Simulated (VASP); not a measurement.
These are PBEsol GGA, VASP's PBE PAW potentials (set 64) (plane waves; VASP 6.6.1) values and carry that method's errors.

The input files of a VASP run:

**POSCAR**
```
GaS
1
    3.5932500000     0.0000000000     0.0000000000
   -1.7966250000     3.1118460000     0.0000000000
    0.0000000000     0.0000000000    16.0146600000
Ga S
4 4
Direct
  0.3335110000   0.6530820000   0.3259280000
  0.6701300000   0.3364950000   0.6762530000
  0.6731190000   0.3536500000   0.8225090000
  0.3528080000   0.6770760000   0.1701120000
  0.3155320000   0.6445910000   0.8965610000
  0.6625750000   0.3245770000   0.1071160000
  0.6602900000   0.3191710000   0.3927160000
  0.3320350000   0.6913570000   0.6088050000
```

**INCAR**
```
SYSTEM = GaS
PREC = Accurate; ENCUT = 300; LREAL = .FALSE.
LASPH = .TRUE.
EDIFF = 1E-6; NELM = 100; ALGO = Normal
LMAXMIX = 4
ISMEAR = 0; SIGMA = 0.01
GGA = PS
ISIF = 2
LWAVE = .FALSE.; LCHARG = .FALSE.
```

**KPOINTS**
```
Automatic
0
gamma
6 6 1
0 0 0
```

POTCAR, in this order: Ga_d S (PBE.64 set). Program: vasp_std.

Output of the run:

### OSZICAR
```
       N       E                     dE             d eps       ncg     rms          rms(c)
DAV:   1     0.610410939985E+03    0.61041E+03   -0.26243E+04  1913   0.179E+03
DAV:   2     0.667600559058E+02   -0.54365E+03   -0.52932E+03  1962   0.483E+02
DAV:   3    -0.300638661030E+02   -0.96824E+02   -0.93304E+02  2156   0.157E+02
DAV:   4    -0.367080316044E+02   -0.66442E+01   -0.65975E+01  2326   0.434E+01
DAV:   5    -0.369308526237E+02   -0.22282E+00   -0.22247E+00  2521   0.734E+00    0.131E+01
DAV:   6    -0.360602171089E+02    0.87064E+00   -0.17283E+00  2620   0.200E+01    0.845E+00
DAV:   7    -0.359649682265E+02    0.95249E-01   -0.12703E+00  2182   0.626E+00    0.111E+00
DAV:   8    -0.359550615781E+02    0.99066E-02   -0.24595E-01  2390   0.556E+00    0.130E+00
DAV:   9    -0.359565273446E+02   -0.14658E-02   -0.25113E-02  2216   0.113E+00    0.256E-01
DAV:  10    -0.359558075480E+02    0.71980E-03   -0.38974E-03  2519   0.748E-01    0.235E-01
DAV:  11    -0.359560632672E+02   -0.25572E-03   -0.24424E-03  2019   0.480E-01    0.619E-02
DAV:  12    -0.359560486915E+02    0.14576E-04   -0.32738E-04  2258   0.258E-01    0.413E-02
DAV:  13    -0.359560575757E+02   -0.88842E-05   -0.92992E-05  2442   0.145E-01    0.269E-02
DAV:  14    -0.359560624540E+02   -0.48783E-05   -0.25619E-05  2180   0.673E-02    0.111E-02
DAV:  15    -0.359560632461E+02   -0.79216E-06   -0.47979E-06  2047   0.149E-02
   1 F= -.35956063E+02 E0= -.35956063E+02  d E =-.367287E-17
```

OUTCAR:
```
------------------------ aborting loop because EDIFF is reached ----------------------------------------
  FORCE on cell =-STRESS in cart. coord.  units (eV):
  Direction    XX          YY          ZZ          XY          YZ          ZX
  --------------------------------------------------------------------------------------
  Total       -1.5779423     -0.8667450      0.2557261     -0.1040008      0.9232005     -0.3698477
  in kB      -14.1181715     -7.7549444      2.2880331     -0.9305163      8.2600628     -3.3091031
  external PRESSURE =      -6.5283609 kB  Pullay stress =       0.0000000 kB
  volume of cell :      179.07
      direct lattice vectors                 reciprocal lattice vectors
     3.593250000  0.000000000  0.000000000     0.278299590  0.160676332  0.000000000
    -1.796625000  3.111846000  0.000000000     0.000000000  0.321352663  0.000000000
     0.000000000  0.000000000 16.014660000     0.000000000  0.000000000  0.062442787
  FREE ENERGIE OF THE ION-ELECTRON SYSTEM (eV)
  ---------------------------------------------------
  free  energy   TOTEN  =       -35.9560632461 eV

  energy  without entropy=      -35.9560632461  energy(sigma->0) =      -35.95606325
```
(Selected blocks of OUTCAR.)

File OUTCAR:
```
 val. band max:        3.3407347428   @ k =   0.0000   0.0000   0.0000

 cond. band min:       4.9524282792   @ k =   0.5000   0.5000   0.0000


 Fermi energy:         3.3967566162

 k-point     1 :       0.0000    0.0000    0.0000
  band No.  band energies     occupation
      1     -11.6059      2.00000
      2     -11.4778      2.00000
      3     -11.4546      2.00000
      4     -11.4462      2.00000
      5     -11.3780      2.00000
      6     -11.3701      2.00000
      7     -11.3205      2.00000
      8     -11.3069      2.00000
      9     -11.2238      2.00000
     10     -11.2022      2.00000
     11     -11.1977      2.00000
     12     -11.1956      2.00000
     13     -11.1535      2.00000
     14     -11.1427      2.00000
     15     -11.1235      2.00000
     16     -11.1158      2.00000
     17     -11.0692      2.00000
     18     -11.0651      2.00000
     19     -10.9919      2.00000
     20     -10.9910      2.00000
     21     -10.6568      2.00000
     22     -10.5737      2.00000
     23     -10.2647      2.00000
     24     -10.0631      2.00000
     25      -3.6088      2.00000
     26      -3.0325      2.00000
     27      -0.9370      2.00000
     28      -0.0933      2.00000
     29       1.6012      2.00000
     30       1.6697      2.00000
     31       1.9119      2.00000
     32       1.9800      2.00000
     33       2.0090      2.00000
     34       2.0893      2.00000
     35       2.1422      2.00000
     36       2.1473      2.00000
     37       2.5705      2.00000
     38       3.3407      2.00000
     39       5.0928      0.00000
     40       5.6499      0.00000
     41       6.2663      0.00000
     42       6.4830      0.00000
     43       7.8857      0.00000
     44       7.9931      0.00000
     45       8.0802      0.00000

 k-point     2 :       0.1667    0.0000    0.0000
  band No.  band energies     occupation
      1     -11.6279      2.00000
      2     -11.5309      2.00000
      3     -11.5151      2.00000
...
```

At this cut-off the stress carries a Pulay error, which pulls relaxed volumes low.

The structure comes from a computed database's GaS entry; how it stands against other phases isn't given here. The cell was not relaxed at this level, atoms are displaced from their ideal sites.
